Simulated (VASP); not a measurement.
A cell of MgS (rock salt) near equilibrium:

```
CELL_PARAMETERS angstrom
      0.00000     2.61163     2.61163
      2.61163     0.00000     2.61163
      2.61163     2.61163     0.00000
ATOMIC_POSITIONS crystal
  Mg 0.00000 0.00000 0.00000
  S  0.50000 0.50000 0.50000
```

Level of theory: PBE GGA, VASP's PBE PAW potentials (set 64) (plane waves; VASP 6.6.1).

| run | ΔE (meV/atom) | σxx | σyy | σzz | largest shear component, with its sign (GPa) | largest force (eV/Å) | gap (eV) |
|---|---|---|---|---|---|---|---|
| as it is | 0.0 | -0.02 | -0.02 | -0.02 | 0.00 | 0.000 | 2.75 |
| after one change | 0.7 | -0.03 | -0.01 | -0.01 | 0.81 | 0.000 | 2.67 |
Stress is in GPa, positive when the cell is compressed; gaps are those on the k-mesh, and 0.00 means metallic.

**Question.** Which change was made?
A. isotropic strain of +1.5 %
B. shear strain γ_yz = -1.5 %
C. shear strain γ_xz = -0.5 %
D. biaxial strain of +3.0 % in the xz plane

**Answer.** B, shear strain γ_yz = -1.5 %

The compound is MgS in the rock salt structure.
